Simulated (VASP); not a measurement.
All values below come from B3LYP hybrid, VASP's PBE PAW potentials (set 64) (plane waves; VASP).

The input files of a VASP run:

**POSCAR**
```
HgSe
1
    0.0000000000     3.1347137062     3.1347137062
    3.1347137062     0.0000000000     3.1347137062
    3.1347137062     3.1347137062     0.0000000000
Hg Se
1 1
Direct
  0.0000000000   0.0000000000   0.0000000000
  0.2500000000   0.2500000000   0.2500000000
```

INCAR:
```
SYSTEM = HgSe
PREC = Accurate; ENCUT = 520; LREAL = .FALSE.
LASPH = .TRUE.; ISYM = 3
EDIFF = 1E-6; NELM = 60; ALGO = Normal
LMAXMIX = 6
ISMEAR = 0; SIGMA = 0.05
GGA = B3; AGGAC = 0.81; AGGAX = 0.72
ALDAC = 0.19; LHFCALC = .TRUE.; AEXX = 0.2
HFRCUT = -1; PRECFOCK = Fast
ISIF = 2
LWAVE = .FALSE.; LCHARG = .FALSE.
```

### KPOINTS_OPT
```
named points and PBE's band edges
8
Reciprocal
  0.000000   0.000000   0.000000 1 ! GAMMA
 -0.500000  -0.500000   0.000000 1 ! X
  0.000000   0.000000   0.500000 1 ! L
 -0.500000  -0.250000   0.250000 1 ! W
 -0.375000   0.000000   0.375000 1 ! K
 -0.375000  -0.375000   0.250000 1 ! U
 -0.464290  -0.232140   0.267860 1 ! near an edge
 -0.464290  -0.464290   0.000000 1 ! near an edge
```

**KPOINTS**
```
Automatic mesh
0
Gamma
6 6 6
0 0 0
```

POTCAR, in this order: Hg Se (PBE.64 set). Program: vasp_std. Read from the step before: WAVECAR.

Output

**OUTCAR**
```
 ion  position               nearest neighbor table
   1  0.000  0.000  0.000-   2 2.71   2 2.71   2 2.71   2 2.71
   2  0.250  0.250  0.250-   1 2.71   1 2.71   1 2.71   1 2.71
  LATTYP: Found a face centered cubic cell.
 ALAT       =     6.2694274124
 Subroutine PRICEL returns:
 Original cell was already a primitive cell.
 Subroutine GETGRP returns: Found 24 space group operations
The static configuration has the point symmetry T_d .
The dynamic configuration has the point symmetry T_d .
 Subroutine INISYM returns: Found 24 space group operations
 Subroutine IBZKPT returns following result:
 Found     16 irreducible k-points:

 Following reciprocal coordinates:
            Coordinates               Weight
  0.000000  0.000000  0.000000      1.000000
  0.166667  0.000000  0.000000      8.000000
  0.333333  0.000000  0.000000      8.000000
  0.500000  0.000000  0.000000      4.000000
  0.166667  0.166667  0.000000      6.000000
  0.333333  0.166667  0.000000     24.000000
  0.500000  0.166667  0.000000     24.000000
 -0.333333  0.166667  0.000000     24.000000
 -0.166667  0.166667  0.000000     12.000000
...
```

### OSZICAR
```
       N       E                     dE             d eps       ncg     rms          rms(c)
DAV:   1    -0.463661774897E+01   -0.46366E+01   -0.23186E-01   416   0.510E+00    0.117E+00
DAV:   2    -0.464127243715E+01   -0.46547E-02   -0.21801E-02   466   0.129E+00    0.840E-01
DAV:   3    -0.463978272050E+01    0.14897E-02   -0.25245E-03   461   0.342E-01    0.538E-01
DAV:   4    -0.463973492636E+01    0.47794E-04   -0.77276E-04   446   0.203E-01    0.345E-01
DAV:   5    -0.463975555996E+01   -0.20634E-04   -0.73218E-05   456   0.818E-02    0.208E-01
DAV:   6    -0.463974955890E+01    0.60011E-05   -0.69019E-06   431   0.318E-02    0.124E-01
DAV:   7    -0.463973954125E+01    0.10018E-04   -0.29336E-06   431   0.140E-02    0.733E-02
DAV:   8    -0.463972491954E+01    0.14622E-04   -0.86503E-07   223   0.678E-03    0.443E-02
DAV:   9    -0.463975049480E+01   -0.25575E-04   -0.19208E-06   231   0.728E-03    0.325E-02
DAV:  10    -0.463991831428E+01   -0.16782E-03   -0.94472E-06   282   0.117E-02    0.283E-02
DAV:  11    -0.464005125151E+01   -0.13294E-03   -0.90246E-06   397   0.138E-02    0.179E-02
DAV:  12    -0.464014466253E+01   -0.93411E-04   -0.19160E-06   312   0.100E-02    0.108E-02
DAV:  13    -0.464020473739E+01   -0.60075E-04   -0.91503E-07   213   0.708E-03    0.656E-03
DAV:  14    -0.464024288057E+01   -0.38143E-04   -0.39878E-07   243   0.469E-03    0.395E-03
DAV:  15    -0.464026744959E+01   -0.24569E-04   -0.16263E-07   223   0.290E-03    0.238E-03
DAV:  16    -0.464028331793E+01   -0.15868E-04   -0.85068E-08   223   0.188E-03    0.142E-03
DAV:  17    -0.464029353149E+01   -0.10214E-04   -0.56891E-08   218   0.128E-03    0.848E-04
DAV:  18    -0.464030009162E+01   -0.65601E-05   -0.44437E-08   223   0.858E-04    0.509E-04
DAV:  19    -0.464030427846E+01   -0.41868E-05   -0.39978E-08   218   0.588E-04    0.321E-04
DAV:  20    -0.464030692843E+01   -0.26500E-05   -0.38490E-08   223   0.406E-04    0.233E-04
DAV:  21    -0.464030857762E+01   -0.16492E-05   -0.38230E-08   218   0.294E-04    0.207E-04
DAV:  22    -0.464030957604E+01   -0.99842E-06   -0.38314E-08   223   0.228E-04
   1 F= -.46403096E+01 E0= -.46403095E+01  d E =-.864267E-07
       N       E                     dE             ncg
```

OUTCAR:
```
------------------------ aborting loop because EDIFF is reached ----------------------------------------
  FORCE on cell =-STRESS in cart. coord.  units (eV):
  Direction    XX          YY          ZZ          XY          YZ          ZX
  --------------------------------------------------------------------------------------
  Total        0.4041353      0.4041353      0.4041353      0.0000000      0.0000000     -0.0000000
  in kB       10.5102675     10.5102675     10.5102675      0.0000000      0.0000000     -0.0000000
  external PRESSURE =      10.5102675 kB  Pullay stress =       0.0000000 kB
  volume of cell :       61.61
      direct lattice vectors                 reciprocal lattice vectors
     0.000000000  3.134713706  3.134713706    -0.159504199  0.159504199  0.159504199
     3.134713706  0.000000000  3.134713706     0.159504199 -0.159504199  0.159504199
     3.134713706  3.134713706  0.000000000     0.159504199  0.159504199 -0.159504199
  FREE ENERGIE OF THE ION-ELECTRON SYSTEM (eV)
  ---------------------------------------------------
  free  energy   TOTEN  =        -4.6403095760 eV

  energy  without entropy=       -4.6403094896  energy(sigma->0) =       -4.64030953

  exchange ACFDT corr.  =         0.00000000  see jH, gK, PRB 81, 115126
```
(Selected blocks of OUTCAR.)

The compound is HgSe in the zinc blende structure. It was relaxed first, which changed the volume by +10 %.
